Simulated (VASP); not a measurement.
Here is the system:

```
CELL_PARAMETERS angstrom
      0.00000     2.11749     2.11749
      2.11749     0.00000     2.11749
      2.11749     2.11749     0.00000
ATOMIC_POSITIONS crystal
  Be 0.25000 0.25000 0.25000
  Be 0.75000 0.75000 0.75000
  C  0.00000 0.00000 0.00000
```

Method: LDA (Ceperley-Alder, Perdew-Zunger), VASP's LDA PAW potentials (set 64) (plane waves; VASP 6.6.1). Settings: 400 eV cut-off, 7×7×7 Γ-centred mesh, Fermi-Dirac smearing of 0.020 eV, potentials Be C.

At this cut-off the stress carries a Pulay error, which pulls relaxed volumes low.

### Question
Give the stress tensor in GPa (positive for a compressed cell).

### Answer

```
4.77  0.00  0.00
0.00  4.77  0.00
0.00  0.00  4.77
```
The pressure is its mean diagonal, 4.77 GPa.

The structure is a typed Be2C crystal (Fm-3m). The cell was not relaxed at this level.
